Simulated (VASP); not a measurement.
A run of VASP 6.6.1 is set up as follows.

File INCAR:

```
ALGO = Normal ; EDIFF = 1E-6
ENCUT = 520 ; ISIF = 2
ISMEAR = 0 ; ISPIN = 2
LASPH = T ; LCHARG = F
LDAU = T ; LDAUJ = 0 0
LDAUL = 3 -1 ; LDAUPRINT = 1
LDAUTYPE = 2 ; LDAUU = 3 0
LMAXMIX = 6 ; LMIXTAU = T
LORBIT = 11 ; LREAL = F
LWAVE = F ; MAGMOM = 4 -4 0 0
METAGGA = R2SCAN ; NBANDS = 33
NELM = 120 ; PREC = Accurate
SIGMA = 0.05
```

The input KPOINTS:

```
k-points
0
Gamma
  7 7 3
```

POSCAR

```
PmO
1.0
    3.1559110400      0.0000000000      0.0000000000
   -1.5779555200      2.7330991300      0.0000000000
    0.0000000000      0.0000000000      6.1600256200
Pm O
2 2
Direct
    0.0000000000      0.0000000000      0.0000000000
    0.0000000000      0.0000000000      0.5000000000
    0.6666666667      0.3333333333      0.2500000000
    0.6666666667      0.3333333333      0.7500000000
```

Potentials or basis: VASP PAW PBE potentials, release 64 (Pm, O).

Run with:

```bash
$ cat potpaw_PBE.64/Pm/POTCAR potpaw_PBE.64/O/POTCAR > POTCAR
$ mpirun -np 1 vasp_std > vasp.out
```

(1) Estimate the net moment.

(2) Estimate the pressure.

(3) What does it give for the band gap on the k mesh?

(4) What does it give for the site moments?

Answers

(1) 0.00 μB per cell.

(2) 37.4 GPa.

(3) none (metal or under the smearing width).

(4) Pm +4.59, -4.59; O +0.00 μB.

Caveat: the magnetic or orbital state may not be the lowest; the pressure on the cell as given is tens of GPa; the PAW data sets were made with another functional, which shifts forces and pressure a little; spin-orbit coupling is left out, which moves the levels of the heavy elements.

The r2SCAN+U single point behind this (4 atoms in its input) took 2.7 min on one MPI rank of Intel Xeon 6975P-C (Granite Rapids). The host was shared with other jobs, which can slow a run.
